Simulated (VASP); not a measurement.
**CaScC3: relaxation of cell and atoms with PBE**

The system is CaScC3.

```xyz
5
Lattice="4.2528 0.0000 0.0000 0.0000 4.2528 0.0000 0.0000 0.0000 4.2528" Properties=species:S:1:pos:R:3 pbc="T T T"
Ca    2.1264    2.1264    2.1264
Sc    0.0000    0.0000    0.0000
C     2.1264    0.0000    0.0000
C     0.0000    2.1264    0.0000
C     0.0000    0.0000    2.1264
```

The cell was built by a generator and needn't be a form met in nature.

The cell isn't the ideal one: species swapped into the RbCuBr3 type (Pm-3m, No. 221).

* Program: VASP 6.6.1
* Task: relaxation of cell and atoms
* Functional: PBE
* Potentials or basis: VASP PAW PBE potentials, release 64 (Ca_sv, Sc_sv, C)
* Cutoff: 600 eV
* k mesh: 10 × 10 × 10
* Occupations: gaussian, width 0.1 eV
* Spin: no spin polarisation
* Dipole correction: no
* Further INCAR settings: ALGO = Fast; EDIFF = 1e-06; IBRION = 2; EDIFFG = -0.01; NSW = 100; ISIF = 3

The relaxed volume is 15.41 Å³/atom. The relaxed cell is a = 4.255 Å, b = 4.255 Å, c = 4.255 Å, α = 90.00°, β = 90.00°, γ = 90.00°, the space group after relaxing (to 0.05 Å) is Pm-3m (No. 221) and the energy gained by relaxing is 0.0 meV/atom. The ionic steps are 2, the pressure after relaxing is 0.0 GPa and the band gap on the k mesh is none (metal or under the smearing width).

Final structure:
```yaml
crystal:
  lattice:
    - [4.25491, 0.00000, 0.00000]
    - [0.00000, 4.25491, 0.00000]
    - [0.00000, 0.00000, 4.25491]
  atoms:
    - { symbol: Ca, position: [0.50000, 0.50000, 0.50000] }
    - { symbol: Sc, position: [0.00000, 0.00000, 0.00000] }
    - { symbol: C, position: [0.50000, 0.00000, 0.00000] }
    - { symbol: C, position: [0.00000, 0.50000, 0.00000] }
    - { symbol: C, position: [0.00000, 0.00000, 0.50000] }
```

Levels at points of the mesh, in eV from the Fermi level:
```csv
k point,band 14,band 15,band 16,band 17,band 18,band 19,band 20
"(0.00, 0.00, 0.00)",-1.53,0.75,0.75,0.75,2.12,2.12,2.12
"(0.50, 0.00, 0.00)",-1.18,-0.91,-0.91,-0.91,-0.56,1.73,1.73
"(0.50, 0.50, 0.00)",-1.45,-1.22,-1.22,-0.23,-0.23,0.60,2.08
"(0.50, 0.50, 0.50)",-3.03,-2.82,-1.42,-1.42,2.32,2.32,2.32
```

It took 2.2 min on 1 thread of Intel(R) Xeon(R) 6975P-C (Granite Rapids), with other jobs on the host, peak memory 0.29 GiB.
